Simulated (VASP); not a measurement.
An input for Quantum ESPRESSO's pw.x (written as the equivalent of a VASP run, and not itself run):

```
&CONTROL
  calculation = 'vc-relax'
  pseudo_dir = './pseudo'
  outdir = './out'
  tprnfor = .true.
  tstress = .true.
  nstep = 30
  forc_conv_thr = 0.00039
/
&SYSTEM
  ibrav = 0
  nat = 3
  ntyp = 2
  ecutwfc = 76
  occupations = 'smearing'
  smearing = 'methfessel-paxton'
  degauss = 0.00735
  input_dft = 'pbesol'
/
&ELECTRONS
  conv_thr = 7.3e-09
  electron_maxstep = 100
/
&IONS
/
&CELL
  cell_dofree = 'shape'
/
ATOMIC_SPECIES
  Al 26.982 Al.upf
  B 10.810 B.upf
CELL_PARAMETERS angstrom
     1.4989123   -2.5961918    0.0000000
     1.4989123    2.5961918    0.0000000
     0.0000000    0.0000000    3.2711061
ATOMIC_POSITIONS crystal
  Al   0.0000000  0.0000000  1.0000000
  B    0.3333330  0.6666670  0.5000000
  B    0.6666670  0.3333330  0.5000000
K_POINTS automatic
  12 12 9 0 0 0
```

### Question
Translate this input to VASP (INCAR, KPOINTS, POSCAR, choice of POTCAR).

### Answer
This is not unique; one that fits is 
POSCAR:
```
AlB2
1.0
  1.4989123012  -2.5961918021   0.0000000000
  1.4989123012   2.5961918021   0.0000000000
  0.0000000000   0.0000000000   3.2711060826
Al B
1 2
Cart
  0.0000000000   0.0000000000   3.2711060826
  1.4989123012   0.8653989982   1.6355530413
  1.4989123012  -0.8653989982   1.6355530413
```

### INCAR
```
ALGO=Normal
EDIFF=1E-7
EDIFFG=-0.01
ENCUT=520
GGA=PS
IBRION=2
ISIF=4
ISMEAR=1
LASPH=T
LCHARG=F
LREAL=F
LWAVE=F
NELM=100
NSW=30
PREC=Accurate
SIGMA=0.1
SYSTEM=AlB2
```

File KPOINTS:
```
Automatic mesh
0
Gamma
12 12 9
0 0 0
```

POTCAR, in this order: Al B (PBE.64 set). Program: vasp_std.

Limits of the translation: the potentials are each code's own (VASP's PAW set, PseudoDojo norm-conserving files in pw.x), so ENCUT and ecutwfc are chosen apart and not converted; conv_thr bounds pw.x's estimated SCF error, while EDIFF bounds the energy change between steps; forc_conv_thr acts on force components and is met together with etot_conv_thr.

The compound is AlB2 in the AlB2 type structure. This run relaxes it. Symmetry was kept, so distortions that lower it aren't found.
